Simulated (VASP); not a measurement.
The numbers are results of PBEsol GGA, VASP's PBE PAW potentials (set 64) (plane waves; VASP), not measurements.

VASP ran on this input.

POSCAR:
```
Ga4As2Sb2
4.1656820
  0.0000000000   0.7071067393   0.7071067393
  0.7071067393   0.0000000000   0.7071067393
  2.8288075289   2.8288075289  -0.0003805716
Ga Sb As
4 2 2
Direct
  0.0203499484   0.0203499484   0.9847375387
  0.0010774349   0.0010774349   0.2491919238
  0.9801066008   0.9801066008   0.5149200494
  0.9995049720   0.9995049720   0.7503712710
  0.2585650908   0.2585650908   0.0560761819
  0.2397759568   0.2397759568   0.3201680324
  0.2407072961   0.2407072961   0.5694695279
  0.2599127002   0.2599127002   0.8050654749
```

### KPOINTS
```
k-points along high-symmetry lines
12
Line-mode
Reciprocal
  0.000000   0.000000   0.000000 ! GAMMA
  0.000000   0.000000  -0.500000 ! T

  0.000000   0.000000  -0.500000 ! T
 -0.328125   0.328125  -0.500000 ! H_2

 -0.343750   0.328125  -0.187500 ! H_0
  0.000000   0.500000   0.500000 ! L

  0.000000   0.500000   0.500000 ! L
  0.000000   0.000000   0.000000 ! GAMMA

  0.000000   0.000000   0.000000 ! GAMMA
 -0.335938   0.335938   0.000000 ! S_0

 -0.335938   0.328125  -0.343750 ! S_2
 -0.500000   0.000000  -1.000000 ! F

 -0.500000   0.000000  -1.000000 ! F
  0.000000   0.000000   0.000000 ! GAMMA
```

### INCAR
```
! general
SYSTEM  = Ga4As2Sb2
PREC    = Accurate
ENCUT   = 400   ! plane-wave cut-off (eV)
LREAL   = .False.   ! projection in real space or not
LASPH   = .True.   ! aspherical one-centre terms
ICHARG  = 11

! electronic loop
EDIFF   = 1E-7
NELM    = 100   ! most electronic steps
ALGO    = Normal   ! blocked Davidson
LMAXMIX = 4   ! l cut-off of mixed one-centre charges

! smearing
ISMEAR  = 0
SIGMA   = 0.05   ! width (eV)

! functional
GGA     = PS   ! PBEsol

! output
LWAVE   = .False.
LCHARG  = .False.
LORBIT  = 11
```

POTCAR, in this order: Ga_d Sb As (PBE.64 set). Program: vasp_std. Read from the step before: CHGCAR.

Output

File OSZICAR:
```
       N       E                     dE             d eps       ncg     rms          rms(c)
DAV:   1     0.544448662990E+03    0.54445E+03   -0.28312E+04  7398   0.195E+03
DAV:   2     0.535751277756E+02   -0.49087E+03   -0.47998E+03  7940   0.491E+02
DAV:   3    -0.232014844823E+02   -0.76777E+02   -0.74399E+02  8505   0.151E+02
DAV:   4    -0.277789814938E+02   -0.45775E+01   -0.45152E+01  8946   0.373E+01
DAV:   5    -0.279060974224E+02   -0.12712E+00   -0.12679E+00  9120   0.607E+00
DAV:   6    -0.279119276514E+02   -0.58302E-02   -0.58276E-02 10831   0.126E+00
DAV:   7    -0.279119876531E+02   -0.60002E-04   -0.59980E-04  9268   0.132E-01
DAV:   8    -0.279119898381E+02   -0.21850E-05   -0.21849E-05 10796   0.247E-02
DAV:   9    -0.279119898693E+02   -0.31176E-07   -0.30961E-07  6526   0.252E-03
   1 F= -.27911990E+02 E0= -.27907960E+02  d E =-.805972E-02
```

### OUTCAR
```
 val. band max:        4.5689389036   @ k =  -0.0455   0.0000  -0.0909

 cond. band min:       4.5711925140   @ k =   0.0000   0.0000  -0.3182



 k-point     1 :       0.0000    0.0000    0.0000
  band No.  band energies     occupation
      1     -10.7473      2.00000
      2     -10.7015      2.00000
      3     -10.7015      2.00000
      4     -10.6972      2.00000
      5     -10.6566      2.00000
      6     -10.6566      2.00000
      7     -10.6490      2.00000
      8     -10.6490      2.00000
      9     -10.5996      2.00000
     10     -10.5996      2.00000
     11     -10.4890      2.00000
     12     -10.4682      2.00000
     13     -10.4658      2.00000
     14     -10.4658      2.00000
     15     -10.4329      2.00000
     16     -10.4329      2.00000
     17     -10.4136      2.00000
     18     -10.4136      2.00000
     19     -10.3765      2.00000
     20     -10.3765      2.00000
     21      -8.0758      2.00000
     22      -7.3218      2.00000
     23      -6.8574      2.00000
     24      -5.9186      2.00000
     25      -2.2115      2.00000
     26       0.1783      2.00000
     27       0.1899      2.00000
     28       2.8519      2.00000
     29       2.8519      2.00000
     30       3.3789      2.00000
     31       3.3789      2.00000
     32       3.9807      2.00000
     33       3.9807      2.00000
     34       4.0332      2.00000
     35       4.2500      2.00000
     36       4.4634      1.99735
     37       4.6275      0.10161
     38       4.6276      0.10136
     39       5.8396      0.00000
     40       5.9430      0.00000
     41       7.5104      0.00000
     42       7.5106      0.00000
     43       7.5285      0.00000

 k-point     2 :       0.0000    0.0000   -0.0455
  band No.  band energies     occupation
      1     -10.7473      2.00000
      2     -10.7015      2.00000
      3     -10.7015      2.00000
      4     -10.6972      2.00000
      5     -10.6566      2.00000
      6     -10.6566      2.00000
...
```

The density is held fixed in this step, so its total energy and stress have no physical meaning. Unless said otherwise, spin-orbit coupling is left out, though it shifts the bands of the heavy elements here.

The structure was generated: Ga4As2Sb2 was put into an ordered model structure (R3m), which need not be its known phase. It was relaxed first.
